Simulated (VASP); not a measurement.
# PIr (Pmmn) in VASP: further runs

The runs below take PIr through single point, with PBE.

Program: VASP 6.6.1. These are calculated values, not measurements. Logs are shortened: lines on timing, memory, paths and dates and some standing lists are left out, and cuts for length are marked.

## Step 1: Starting point

The structure is orthorhombic, space group Pmmn (No. 59). Conventional cell: a = 2.788 Å, b = 3.615 Å, c = 6.146 Å, α = 90.00°, β = 90.00°, γ = 90.00°. Around Ir (site symmetry mm2) lie 4 P at 2.30 to 2.44 Å and 4 Ir at 2.36 Å. P (site symmetry mm2) is surrounded by 4 Ir at 2.30 to 2.44 Å.

The cell was built by a generator and needn't be a form met in nature.

## Step 2: Single point, PBE

File INCAR:

```
PREC = Accurate
ENCUT = 520
EDIFF = 1E-7
ISMEAR = -1
SIGMA = 0.1
LREAL = F
LASPH = T
NELM = 80
ALGO = Normal
ISIF = 2
LWAVE = F
LCHARG = F
GGA = PE
NBANDS = 22
```

File KPOINTS:

```
regular mesh
0
Gamma
  6 5 3
```

File POSCAR:

```
PIr
1.0
    2.7875100000      0.0000000000      0.0000000000
    0.0000000000      3.6153690000      0.0000000000
    0.0000000000      0.0000000000      6.1457750000
Ir P
2 2
Direct
    0.2500000000      0.7500000000      0.4527000000
    0.7500000000      0.2500000000      0.5473000000
    0.2500000000      0.2500000000      0.2213000000
    0.7500000000      0.7500000000      0.7787000000
```

Potentials or basis: VASP PAW PBE potentials, release 64 (Ir, P).

Run with:

```bash
$ cat potpaw_PBE.64/Ir/POTCAR potpaw_PBE.64/P/POTCAR > POTCAR
$ mpirun -np 1 vasp_std > vasp.out
```

OUTCAR:

```text
PREC = Accurate
   ENCUT = 520
   EDIFF = 1E-7
   ISMEAR = -1
   LREAL = F
   LASPH = T
   NELM = 80
   ISIF = 2
   GGA = PE

 ion  position               nearest neighbor table
   1  0.250  0.750  0.453-   3 2.30   3 2.30   2 2.36   2 2.36   2 2.36   2 2.36   4 2.44   4 2.44

   2  0.750  0.250  0.547-   4 2.30   4 2.30   1 2.36   1 2.36   1 2.36   1 2.36   3 2.44   3 2.44

   3  0.250  0.250  0.221-   1 2.30   1 2.30   2 2.44   2 2.44
   4  0.750  0.750  0.779-   2 2.30   2 2.30   1 2.44   1 2.44

  LATTYP: Found a simple orthorhombic cell.
 ALAT       =     2.7875100000
 B/A-ratio  =     1.2969887104
 C/A-ratio  =     2.2047544224

  Lattice vectors:

 A1 = (   2.7875100000,   0.0000000000,   0.0000000000)
 A2 = (   0.0000000000,   3.6153690000,   0.0000000000)
 A3 = (   0.0000000000,   0.0000000000,   6.1457750000)

Analysis of symmetry for initial positions (statically):
=====================================================================
 Subroutine PRICEL returns:
 Original cell was already a primitive cell.

 Routine SETGRP: Setting up the symmetry group for a
 simple orthorhombic supercell.

 Subroutine GETGRP returns: Found  8 space group operations
 (whereof  2 operations were pure point group operations)
 out of a pool of  8 trial point group operations.

The static configuration has the point symmetry S_2 .
 The point group associated with its full space group is D_2h.

Analysis of symmetry for dynamics (positions and initial velocities):
=====================================================================
 Subroutine PRICEL returns:
 Original cell was already a primitive cell.

 Routine SETGRP: Setting up the symmetry group for a
 simple orthorhombic supercell.

 Subroutine GETGRP returns: Found  8 space group operations
 (whereof  2 operations were pure point group operations)
 out of a pool of  8 trial point group operations.

The dynamic configuration has the point symmetry S_2 .
 The point group associated with its full space group is D_2h.

 Subroutine INISYM returns: Found  8 space group operations
 (whereof  2 operations are pure point group operations),
 and found     1 'primitive' translations

----------------------------------------------------------------------------------------

                                     Primitive cell

  volume of cell :      61.9364

  direct lattice vectors                    reciprocal lattice vectors
     2.787510000  0.000000000  0.000000000     0.358743108  0.000000000  0.000000000
     0.000000000  3.615369000  0.000000000     0.000000000  0.276596939  0.000000000
     0.000000000  0.000000000  6.145775000     0.000000000  0.000000000  0.162713409

  length of vectors
     2.787510000  3.615369000  6.145775000     0.358743108  0.276596939  0.162713409

  position of ions in fractional coordinates (direct lattice)
     0.250000000  0.750000000  0.452700000
     0.750000000  0.250000000  0.547300000
     0.250000000  0.250000000  0.221300000
     0.750000000  0.750000000  0.778700000

  ion indices of the primitive-cell ions
   primitive index   ion index
                 1           1
                 2           2
                 3           3
                 4           4

----------------------------------------------------------------------------------------

 KPOINTS: regular mesh

Automatic generation of k-mesh.
 Grid dimensions read from file:
 generate k-points for:    6    5    3

 Generating k-lattice:

  Cartesian coordinates                     Fractional coordinates (reciprocal lattice)
     0.059790518  0.000000000  0.000000000     0.166666667  0.000000000  0.000000000
     0.000000000  0.055319388  0.000000000     0.000000000  0.200000000  0.000000000
     0.000000000  0.000000000  0.054237803     0.000000000  0.000000000  0.333333333

  Length of vectors
     0.059790518  0.055319388  0.054237803

  Shift w.r.t. Gamma in fractional coordinates (k-lattice)
     0.000000000  0.000000000  0.000000000

 Subroutine IBZKPT returns following result:
 ===========================================

 Found     24 irreducible k-points:

 Following reciprocal coordinates:
            Coordinates               Weight
  0.000000  0.000000  0.000000      1.000000
  0.166667  0.000000  0.000000      2.000000
  0.333333  0.000000  0.000000      2.000000
  0.500000  0.000000  0.000000      1.000000
  0.000000  0.200000  0.000000      2.000000
  0.166667  0.200000  0.000000      4.000000
[... 16 lines left out ...]
  0.333333  0.400000  0.333333      8.000000
  0.500000  0.400000  0.333333      4.000000
   k-points           NKPTS =     24   k-points in BZ     NKDIM =     24   number of bands    NBANDS=     22
   number of dos      NEDOS =    301   number of ions     NIONS =      4
   total plane-waves  NPLWV =  32256
   dimension x,y,z NGX =    24 NGY =   28 NGZ =   48
   dimension x,y,z NGXF=    48 NGYF=   56 NGZF=   96
   ions per type =               2   2
   NGX,Y,Z   is equivalent  to a cutoff of  14.31, 12.88, 12.98 a.u.
   NGXF,Y,Z  is equivalent  to a cutoff of  28.63, 25.75, 25.97 a.u.
 SYSTEM =  unknown system
   PREC   = accura    normal or accurate (medium, high low for compatibility)
   ISTART =      0    job   : 0-new  1-cont  2-samecut
   ICHARG =      2    charge: 1-file 2-atom 10-const
   ISPIN  =      1    spin polarized calculation?
   LNONCOLLINEAR =      F non collinear calculations
   LSORBIT =      F    spin-orbit coupling
   LASPH  =      T    aspherical Exc in radial PAW
   ENCUT  =  520.0 eV  38.22 Ry    6.18 a.u.   5.18  6.72 11.43*2*pi/ulx,y,z
   NELM   =     80;   NELMIN=  2; NELMDL= -5     # of ELM steps
   EDIFF  = 0.1E-06   stopping-criterion for ELM
   LREAL  =      F    real-space projection
   EDIFFG = 0.1E-05   stopping-criterion for IOM
   NSW    =      0    number of steps for IOM
   IBRION =     -1    ionic relax: 0-MD 1-quasi-New 2-CG
   NFREE  =      0    steps in history (QN), initial steepest desc. (CG)
   ISIF   =      2    stress and relaxation
   ISYM   =      2    0-nonsym 1-usesym 2-fastsym
   POTIM  = 0.5000    time-step for ionic-motion
   TEBEG  =    0.0;   TEEND  =   0.0 temperature during run
   PSTRESS=    0.0 pullay stress
   NELECT =      28.0000    total number of electrons
   NUPDOWN=      -1.0000    fix difference up-down
   EMIN   =  10.00;   EMAX   =-10.00  energy-range for DOS
   EFERMI =   0.00;   METHOD = LEGACY
   ISMEAR =    -1;   SIGMA  =   0.10  broadening in eV -4-tet -1-fermi 0-gaus
   EFERMI_NEDOS =   21; number of points for ismear=-14 and -15
   IALGO  =     38    algorithm
   IMIX   =      4    mixing-type and parameters
     AMIX     =   0.40;   BMIX     =  1.00
     AMIX_MAG =   1.60;   BMIX_MAG =  1.00
  volume/ion in A,a.u.               =      15.48       104.49
  Fermi-wavevector in a.u.,A,eV,Ry     =   1.256451  2.374348 21.479102  1.578669
  Thomas-Fermi vector in A             =   2.390158
   LORBIT       =      0    0 simple, 1 ext, 2 COOP (PROOUT), +10 PAW based schemes
   GGA     = PE    functional components
   LHFCALC =     F    Hartree Fock is set to
   AEXX    =    0.0000 exact exchange contribution
   IVDW    =     0    specifies the selected vdW correction
   LEPSILON=     F    determine dielectric tensor
   LRPA    =     F    only Hartree local field effects (RPA)
 non-spin polarized calculation
  energy-cutoff  :      520.00
  volume of cell :       61.94
 maximum number of plane-waves:      1685
 NGX is ok and might be reduce to    24
   NGX = 11   NGY = 13   NGZ = 23

 number of electron      28.0000001 magnetization

 Free energy of the ion-electron system (eV)
  ---------------------------------------------------
  ext. energy  EPLUGINS =         0.00000000
  ---------------------------------------------------
  free energy    TOTEN  =       -24.47835894 eV

  energy without entropy =      -24.39867414  energy(sigma->0) =      -24.43851654

 E-fermi :   8.9718     XC(G=0): -11.7671

 val. band max:        8.7655619365   @ k =   0.3333   0.0000   0.3333
 cond. band min:       9.0124737982   @ k =   0.3333   0.2000   0.3333
 fundamental gap:      0.2469118617
 Fermi energy:         8.9718476905

 k-point     1 :       0.0000    0.0000    0.0000
  band No.  band energies     occupation
      1      -5.9490      2.00000
      2      -3.9503      2.00000
      3      -0.3922      2.00000
      4      -0.1604      2.00000
      5       1.2224      2.00000
      6       1.6703      2.00000
[... 14 lines left out ...]
     21      16.5082      0.00000
     22      17.0833      0.00000

 k-point     2 :       0.1667    0.0000    0.0000
  band No.  band energies     occupation
      1      -5.4125      2.00000
      2      -3.7057      2.00000
      3       0.2846      2.00000
      4       0.4003      2.00000
      5       0.7128      2.00000
      6       2.6134      2.00000
[... 14 lines left out ...]
     21      16.6501      0.00000
     22      18.1137      0.00000

 k-point     3 :       0.3333    0.0000    0.0000
  band No.  band energies     occupation
      1      -4.0902      2.00000
      2      -3.1988      2.00000
      3       0.4938      2.00000
      4       0.7061      2.00000
      5       2.1111      2.00000
      6       3.0101      2.00000
[... 14 lines left out ...]
     21      16.6501      0.00000
     22      17.1912      0.00000
[... 476 lines left out ...]
 k-point    23 :       0.3333    0.4000    0.3333
  band No.  band energies     occupation
      1      -3.0139      2.00000
      2      -2.8262      2.00000
      3       0.2143      2.00000
      4       0.4765      2.00000
      5       2.4940      2.00000
      6       3.2378      2.00000
[... 14 lines left out ...]
     21      16.6751      0.00000
     22      17.3144      0.00000

 k-point    24 :       0.5000    0.4000    0.3333
  band No.  band energies     occupation
      1      -2.3831      2.00000
      2      -2.3831      2.00000
      3      -0.0314      2.00000
      4      -0.0314      2.00000
      5       2.7036      2.00000
      6       2.7036      2.00000
[... 14 lines left out ...]
     21      16.7076      0.00000
     22      16.7076      0.00000

------------------------ aborting loop because EDIFF is reached ----------------------------------------

  FORCE on cell =-STRESS in cart. coord.  units (eV):
  Direction    XX          YY          ZZ          XY          YZ          ZX
  --------------------------------------------------------------------------------------
  -------------------------------------------------------------------------------------
  Total       22.5096567     42.1290065     12.3163528      0.0000000      0.0000000      0.0000000
  in kB      582.2824949   1089.7981837    318.6008887      0.0000000      0.0000000      0.0000000
  external PRESSURE =     663.5605224 kB  Pullay stress =       0.0000000 kB

 VOLUME and BASIS-vectors are now :
 -----------------------------------------------------------------------------
  energy-cutoff  :      520.00
  volume of cell :       61.94
      direct lattice vectors                 reciprocal lattice vectors
     2.787510000  0.000000000  0.000000000     0.358743108  0.000000000  0.000000000
     0.000000000  3.615369000  0.000000000     0.000000000  0.276596939  0.000000000
     0.000000000  0.000000000  6.145775000     0.000000000  0.000000000  0.162713409

 POSITION                                       TOTAL-FORCE (eV/Angst)
 -----------------------------------------------------------------------------------
      0.69688      2.71153      2.78219         0.000000     -0.000000     -5.013902
      2.09063      0.90384      3.36358         0.000000     -0.000000      5.013902
      0.69688      0.90384      1.36006         0.000000      0.000000     -2.675121
      2.09063      2.71153      4.78571         0.000000      0.000000      2.675121
 -----------------------------------------------------------------------------------
    total drift:                                0.000000      0.000000      0.000000

  FREE ENERGIE OF THE ION-ELECTRON SYSTEM (eV)
  ---------------------------------------------------
  free  energy   TOTEN  =       -24.4783589370 eV

  energy  without entropy=      -24.3986741379  energy(sigma->0) =      -24.43851654
```

Run time: 22 s. Hardware: 1 thread of AMD EPYC 9R14 (Zen 4), shared host; peak memory 0.16 GiB.

What came out:

```
Free energy            : -24.4784 eV
Pressure               : 66.4 GPa
Largest force          : 5.014 eV/Å
Band gap on the k mesh : none (metal or under the smearing width)
```

Forces on the atoms (eV/Å):
```
Ir   0.000  0.000 -5.014
Ir   0.000  0.000  5.014
P    0.000  0.000 -2.675
P    0.000  0.000  2.675
```

Levels at points of the mesh, in eV from the Fermi level:
```tsv
k point	band 11	band 12	band 13	band 14	band 15	band 16	band 17	band 18
(0.00, 0.00, 0.00)	-1.87	-1.52	-1.00	0.31	2.67	2.69	3.31	3.35
(0.50, 0.00, 0.00)	-1.59	-1.59	-1.20	-1.20	1.51	1.51	4.12	4.12
```

Caveat: the k mesh is coarse (spacing up to 0.38 Å⁻¹), so the values aren't converged; the pressure on the cell as given is tens of GPa; forces of over 1 eV/Å show positions far from the minimum, so gaps and moduli don't describe the material at rest. The run has no spin-orbit coupling, so splittings on Ir are missing.

## Step 3: Single point, PBE

File INCAR:

```
SYSTEM = PIr
PREC = Accurate ; ENCUT = 520
EDIFF = 1E-6 ; ISMEAR = 0
SIGMA = 0.01 ; LREAL = .FALSE.
LASPH = .TRUE. ; NELM = 100
ALGO = Normal ; ISIF = 2
LWAVE = .FALSE. ; LCHARG = .FALSE.
GGA = PE ; NBANDS = 22
```

File KPOINTS:

```
Automatic mesh
0
G
  6 5 3
  0 0 0
```

POSCAR is that of step 2.

Potentials or basis: VASP PAW PBE potentials, release 64 (Ir, P).

Run with:

```bash
$ cat potpaw_PBE.64/Ir/POTCAR potpaw_PBE.64/P/POTCAR > POTCAR
$ mpirun -np 1 vasp_std > vasp.out
```

Run time: 21 s. Hardware: 1 thread of AMD EPYC 9R14 (Zen 4), shared host; peak memory 0.16 GiB.

It converged, with:

```
Free energy            : -24.4301 eV
Pressure               : 66.3 GPa
Largest force          : 5.073 eV/Å
Band gap on the k mesh : none (metal or under the smearing width)
```

Forces in eV/Å, atoms in the order of the input:
```
Ir   0.000  0.000 -5.073
Ir   0.000  0.000  5.073
P    0.000  0.000 -2.633
P    0.000  0.000  2.633
```

Stress tensor (GPa, compression positive):
```
 57.82   0.00   0.00
  0.00 109.58   0.00
  0.00   0.00  31.42
```

Levels at points of the mesh, in eV from the Fermi level:
```
           k point  band 10  band 11  band 12  band 13  band 14  band 15  band 16  band 17  band 18  band 19
(0.00, 0.00, 0.00)    -4.11    -1.92    -1.57    -1.06     0.25     2.61     2.63     3.24     3.29     5.57
(0.50, 0.00, 0.00)    -3.91    -1.64    -1.64    -1.26    -1.26     1.45     1.45     4.06     4.06     5.01
```

Caveat: the k mesh is coarse (spacing up to 0.38 Å⁻¹), so the values aren't converged; the pressure on the cell as given is tens of GPa; forces of over 1 eV/Å show positions far from the minimum, so gaps and moduli don't describe the material at rest. The run has no spin-orbit coupling, so splittings on Ir are missing.

[end of part 1 of 2]
